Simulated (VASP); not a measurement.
Method: PBE GGA, VASP's PBE PAW potentials (set 64) (plane waves; VASP 6.6.1).

VASP input:

KPOINTS:
```
Automatic mesh
0
Gamma
3 3 1
0 0 0
```

INCAR:
```
NELM = 100   # most electronic steps
DIPOL = 0.5 0.5 0.5
LCHARG = .False.
LWAVE = .False.
EDIFF = 1E-6
GGA = PE   # PBE
SIGMA = 0.05   # width (eV)
LORBIT = 11
LDIPOL = .True.
LASPH = .True.   # aspherical one-centre terms
ISMEAR = 0
ALGO = Normal
PREC = Normal
LMAXMIX = 4
NELMIN = 4
LVHAR = .True.
SYSTEM = CdS(110) slab
ENCUT = 400   # plane-wave cut-off (eV)
LREAL = Auto
IDIPOL = 3
```

### POSCAR
```
CdS(110) slab
1
    7.2835432445     0.0000000000     0.0000000000
    0.0000000000     6.8297415971     0.0000000000
    0.0000000000     0.0000000000    25.7489615710
Cd S
10 10
Direct
  0.1141544057   0.0314945475   0.3539352513
  0.8858455943   0.5314945475   0.3539352513
  0.6670123028   0.9880907911   0.4158755633
  0.3329876972   0.4880907911   0.4158755633
  0.1655106262   0.9892871260   0.5000000000
  0.8344893738   0.4892871260   0.5000000000
  0.6670123028   0.9880907911   0.5841244367
  0.3329876972   0.4880907911   0.5841244367
  0.1141544057   0.0314945475   0.6460647487
  0.8858455943   0.5314945475   0.6460647487
  0.1828871718   0.3760878932   0.3317434997
  0.8171128282   0.8760878932   0.3317434997
  0.6692178576   0.3680159836   0.4180520535
  0.3307821424   0.8680159836   0.4180520535
  0.1707082666   0.3683344432   0.5000000000
  0.8292917334   0.8683344432   0.5000000000
  0.6692178576   0.3680159836   0.5819479465
  0.3307821424   0.8680159836   0.5819479465
  0.1828871718   0.3760878932   0.6682565003
  0.8171128282   0.8760878932   0.6682565003
```

POTCAR, in this order: Cd S (PBE.64 set). Program: vasp_std. Read from the step before: WAVECAR.

Q: Predict the energy per atom (σ→0), band gap (on the k-mesh).

A: 
| Quantity | Value |
|---|---|
| energy per atom (σ→0) | -2.974 eV/atom |
| band gap (on the k-mesh) | 1.71 eV |

OSZICAR:
```
       N       E                     dE             d eps       ncg     rms          rms(c)
DAV:   1    -0.594768153569E+02   -0.59477E+02   -0.44392E-05  1056   0.460E-02    0.958E-03
DAV:   2    -0.594768092254E+02    0.61315E-05   -0.15802E-05   976   0.313E-02    0.769E-03
DAV:   3    -0.594768078981E+02    0.13272E-05   -0.41498E-06   792   0.688E-03    0.748E-03
DAV:   4    -0.594768075764E+02    0.32176E-06   -0.89938E-07   544   0.336E-03
   1 F= -.59476808E+02 E0= -.59476808E+02  d E =-.165908E-15
```

The cell is a thin slab with vacuum, built from CdS (wurtzite): (110) face.
